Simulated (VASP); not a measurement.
Output of a VASP run:

**OSZICAR**
```
...
DAV:   4    -0.115282592609E+02    0.45067E-03   -0.16283E-03  2343   0.271E-01    0.126E-01
DAV:   5    -0.115282620685E+02   -0.28075E-05   -0.89294E-05  2539   0.743E-02    0.115E-01
DAV:   6    -0.115282613558E+02    0.71264E-06   -0.58373E-06  2364   0.191E-02
   6 F= 0.42143053E+01 E0= 0.42141467E+01  d E =-.152466E-01
       N       E                     dE             d eps       ncg     rms          rms(c)
DAV:   1    -0.115336510813E+02   -0.53890E-02   -0.41375E-03  2301   0.463E-01    0.621E-02
DAV:   2    -0.115336325362E+02    0.18545E-04   -0.19295E-04  2301   0.125E-01    0.302E-02
DAV:   3    -0.115336285498E+02    0.39864E-05   -0.88516E-06  2644   0.267E-02    0.147E-02
DAV:   4    -0.115336269240E+02    0.16258E-05   -0.58035E-06  2266   0.165E-02    0.748E-03
DAV:   5    -0.115336269383E+02   -0.14288E-07   -0.23235E-07  1049   0.398E-03
   7 F= 0.42142510E+01 E0= 0.42140830E+01  d E =-.153009E-01
       N       E                     dE             d eps       ncg     rms          rms(c)
DAV:   1    -0.115740708194E+02   -0.40444E-01   -0.10696E-01  2343   0.245E+00    0.298E-01
DAV:   2    -0.115728451401E+02    0.12257E-02   -0.32963E-03  2420   0.503E-01    0.123E-01
DAV:   3    -0.115725612645E+02    0.28388E-03   -0.53538E-04  2476   0.185E-01    0.800E-02
DAV:   4    -0.115725116988E+02    0.49566E-04   -0.15617E-04  2476   0.100E-01    0.260E-02
DAV:   5    -0.115725080023E+02    0.36964E-05   -0.86009E-06  2455   0.224E-02    0.176E-02
DAV:   6    -0.115725075638E+02    0.43846E-06   -0.13475E-06  1175   0.829E-03
   8 F= 0.42130247E+01 E0= 0.42128797E+01  d E =-.122629E-02
       N       E                     dE             d eps       ncg     rms          rms(c)
DAV:   1    -0.115852059170E+02   -0.12698E-01   -0.11843E-02  2350   0.814E-01    0.992E-02
DAV:   2    -0.115850704637E+02    0.13545E-03   -0.35937E-04  2462   0.165E-01    0.404E-02
DAV:   3    -0.115850383797E+02    0.32084E-04   -0.58772E-05  2455   0.613E-02    0.265E-02
DAV:   4    -0.115850322569E+02    0.61228E-05   -0.17115E-05  2511   0.333E-02    0.876E-03
DAV:   5    -0.115850316380E+02    0.61890E-06   -0.87233E-07  1105   0.755E-03
   9 F= 0.42129589E+01 E0= 0.42128236E+01  d E =-.129209E-02
       N       E                     dE             d eps       ncg     rms          rms(c)
DAV:   1    -0.115649396924E+02    0.20093E-01   -0.22605E-02  2203   0.115E+00    0.143E-01
DAV:   2    -0.115644767103E+02    0.46298E-03   -0.23356E-03  2448   0.467E-01    0.885E-02
DAV:   3    -0.115644192252E+02    0.57485E-04   -0.18293E-04  2315   0.127E-01    0.357E-02
DAV:   4    -0.115644007533E+02    0.18472E-04   -0.57295E-05  2448   0.499E-02    0.207E-02
DAV:   5    -0.115644005154E+02    0.23791E-06   -0.50415E-06  2441   0.183E-02
  10 F= 0.42124055E+01 E0= 0.42122947E+01  d E =-.553463E-03
       N       E                     dE             d eps       ncg     rms          rms(c)
DAV:   1    -0.115412344687E+02    0.23166E-01   -0.29326E-02  2217   0.131E+00    0.163E-01
DAV:   2    -0.115406268665E+02    0.60760E-03   -0.30816E-03  2427   0.537E-01    0.108E-01
DAV:   3    -0.115405520943E+02    0.74772E-04   -0.23894E-04  2329   0.145E-01    0.411E-02
DAV:   4    -0.115405276394E+02    0.24455E-04   -0.75268E-05  2441   0.572E-02    0.255E-02
DAV:   5    -0.115405272524E+02    0.38708E-06   -0.66925E-06  2546   0.209E-02
  11 F= 0.42121849E+01 E0= 0.42121034E+01  d E =-.774053E-03
```

**OUTCAR**
```
------------------------ aborting loop because EDIFF is reached ----------------------------------------
  FORCE on cell =-STRESS in cart. coord.  units (eV):
  Direction    XX          YY          ZZ          XY          YZ          ZX
  --------------------------------------------------------------------------------------
  Total       15.7368004     15.7365177     15.7334286      0.0000000      0.0000000     -0.0000000
  in kB      449.5454585    449.5373812    449.4491359      0.0000000      0.0000000     -0.0000000
  external PRESSURE =      -0.4893415 kB  Pullay stress =     450.0000000 kB
  volume of cell :       56.09
      direct lattice vectors                 reciprocal lattice vectors
     1.924848308 -3.333905116  0.000000000     0.259760729 -0.149974274 -0.000000000
     1.924848308  3.333905116 -0.000000000     0.259760729  0.149974274  0.000000000
     0.000000000 -0.000000000  4.369921792    -0.000000000  0.000000000  0.228837047
  FREE ENERGIE OF THE ION-ELECTRON SYSTEM (eV)
  ---------------------------------------------------
  free  energy   TOTEN  =       -11.5405272524 eV

  energy  without entropy=      -11.5407716131  energy(sigma->0) =      -11.54060871
  enthalpy is  TOTEN    =         4.2121848802 eV   P V=       15.7527121325

 reached required accuracy - stopping structural energy minimisation
```
(Selected blocks of OUTCAR.)

### POSCAR
```
PtTe2
1
    1.9482933323    -3.3745340005     0.0000000000
    1.9482933323     3.3745340005     0.0000000000
    0.0000000000     0.0000000000     4.5413764413
Te Pt
2 1
Direct
  0.3333330000   0.6666670000   0.2866177304
  0.6666670000   0.3333330000   0.7133822696
  0.0000000000   0.0000000000   0.0000000000
```

Q: Write an INCAR and KPOINTS that could have produced this output.

A: One answer among several that fit: the input of the run itself, PBE GGA, plane waves, VASP's PBE PAW potentials (set 64).

**KPOINTS**
```
Automatic mesh
0
Gamma
9 9 7
0 0 0
```

### INCAR
```
ALGO=Normal
EDIFF=1E-6
EDIFFG=-0.02
ENCUT=500
GGA=PE
IBRION=2
ISIF=3
ISMEAR=1
LASPH=.TRUE.
LCHARG=.FALSE.
LMAXMIX=6
LREAL=.FALSE.
LWAVE=.FALSE.
NELM=100
NSW=40
PREC=Accurate
PSTRESS=450
SIGMA=0.1
SYSTEM=PtTe2
```

POTCAR, in this order: Te Pt (PBE.64 set). Program: vasp_std.

Energy and stress use the plane-wave basis of the starting cell.

The compound is PtTe2 in the 1T layered structure. This run relaxes it under an external pressure of 45 GPa. Symmetry was kept, so distortions that lower it aren't found.
